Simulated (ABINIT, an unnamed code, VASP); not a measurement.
Code comparison for CdSe (F-43m, 2 atoms in the cell)

Self-consistent single point.

```
CELL_PARAMETERS angstrom
      0.00000     3.02500     3.02500
      3.02500     0.00000     3.02500
      3.02500     3.02500     0.00000
ATOMIC_POSITIONS crystal
  Cd 0.00000 0.00000 0.00000
  Se 0.25000 0.25000 0.25000
```

Shared settings, as the unnamed code writes them: kpoints.mp_grid.grid = 9 9 9; magnetization.spin_orbit = true; scf.occupations.method = fermi_dirac; scf.occupations.width = 0.05 eV. Potentials and cutoffs stand in the table.

```
code                                                           model  pressure (GPa)  gap on the mesh (eV)   cutoff
------  ------------------------------------------------------------  --------------  --------------------  -------
ABINIT              PBE, spin-orbit coupling, PAW (JTH v2.0 PBE PAW)            3.74                 0.516    20 Ha
VASP    PBE, spin-orbit coupling, VASP's PBE PAW potentials (set 64)               –                 0.518   300 eV
unnamed              PBE with spin-orbit coupling, default PAW files            3.71                     –  default
```

A dash marks a value that a program does not give, or that is left out as unsure.

No gap is tabulated for the unnamed code: it is not read from that output, or partly filled or unconverged empty levels leave it unsure.

Gaps are read on the mesh.

The spread over the programs that give each value: pressure within 0.03 GPa; gap on the mesh within 0.002 eV.

The unnamed code's pressure is given at a fixed set of plane waves, as the other plane-wave codes print theirs; with its correction for the finite basis it is 3.74 GPa.

VASP's run is marked for a possible Pulay error in its stress at this cutoff; no cutoff test was made.

The starting cell has typed, rounded lattice constants, without a prior relaxation at this level.

Left out of this page: Quantum ESPRESSO, Elk and SIESTA (not drawn, or without a comparable value).

Keys are those of the unnamed code.
